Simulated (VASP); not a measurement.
Here is the system:

```
CELL_PARAMETERS angstrom
      1.47135    -2.54844     0.00000
      1.47135     2.54844     0.00000
      0.00000     0.00000    10.62785
ATOMIC_POSITIONS crystal
  Mo 0.33333 0.66667 0.25000
  Mo 0.66667 0.33333 0.75000
  S  0.33333 0.66667 0.89739
  S  0.66667 0.33333 0.39739
  S  0.66667 0.33333 0.10261
  S  0.33333 0.66667 0.60261
```

Computed with r2SCAN meta-GGA, VASP's PBE PAW potentials (set 64) (plane waves; VASP). Settings: 500 eV cut-off, 12×12×3 Γ-centred mesh, first-order Methfessel-Paxton smearing of 0.10 eV, potentials Mo_sv S.

Q: The ions, cell shape and volume at an external pressure of 45.0 GPa are relaxed. Give the cell that the relaxation ends in.

A: 
```
CELL_PARAMETERS angstrom
      1.47168    -2.54902     0.00000
      1.47168     2.54902     0.00000
      0.00000     0.00000    10.63209
ATOMIC_POSITIONS crystal
  Mo 0.33333 0.66667 0.25000
  Mo 0.66667 0.33333 0.75000
  S  0.33333 0.66667 0.89743
  S  0.66667 0.33333 0.39743
  S  0.66667 0.33333 0.10257
  S  0.33333 0.66667 0.60257
```
Space group P6_3/mmc (194), at a tolerance of 0.03 Å.

Q: How do energy and volume change from the first to the last step?

A: The energy (σ→0) changes by -3.2 meV/atom and the volume by +0.1 %, in 3 ionic steps. The starting cell was already all but relaxed at this pressure, so changes this small are of the size that resetting the plane-wave basis gives, and don't show how MoS2 responds to compression.

```json
[
 {"step": "1", "E(σ→0) (eV)": "-87.0455", "max force (eV/Å)": "0.034", "pressure (GPa)": "45.34", "volume (Å³)": "79.70"},
 {"step": "2", "E(σ→0) (eV)": "-87.1345", "max force (eV/Å)": "0.096", "pressure (GPa)": "43.66", "volume (Å³)": "80.02"},
 {"step": "3", "E(σ→0) (eV)": "-87.0646", "max force (eV/Å)": "0.007", "pressure (GPa)": "44.98", "volume (Å³)": "79.77"}
]
```

The compound is MoS2 in the 2H layered structure. This run relaxes it under an external pressure of 45 GPa. Symmetry was kept, so distortions that lower it aren't found. Other layer stackings, which may be more stable at this pressure, weren't tried.
